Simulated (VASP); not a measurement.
Input:

```xyz
6
Lattice="1.6532 -2.8635 0.0000 1.6532 2.8635 0.0000 0.0000 0.0000 13.5564" Properties=species:S:1:pos:R:3 pbc="T T T"
Mo     1.6532     0.9545     3.3891
Mo     1.6532    -0.9545    10.1673
Se     1.6532     0.9545    11.8222
Se     1.6532    -0.9545     5.0441
Se     1.6532    -0.9545     1.7341
Se     1.6532     0.9545     8.5123
```

Level of theory: SCAN meta-GGA, VASP's PBE PAW potentials (set 64) (plane waves; VASP). Numerical set-up: 520 eV cut-off, 9×9×2 Γ-centred mesh, tetrahedra with Blöchl corrections, potentials Mo_sv Se.

The cores are frozen, which limits the accuracy of field gradients.

Problem. Give the principal components of the electric field gradient (V/Å²) and the asymmetry η at each nucleus.

Solution. 
```csv
atom,Vxx,Vyy,Vzz,η
Mo1,36.1,36.1,-72.2,0.00
Mo2,36.1,36.1,-72.2,0.00
Se3,51.4,51.4,-102.8,0.00
Se4,51.4,51.4,-102.8,0.00
Se5,51.4,51.4,-102.8,0.00
Se6,51.4,51.4,-102.8,0.00
```

The compound is MoSe2 in the 2H layered structure. It was relaxed first, which changed the volume by +6 %.
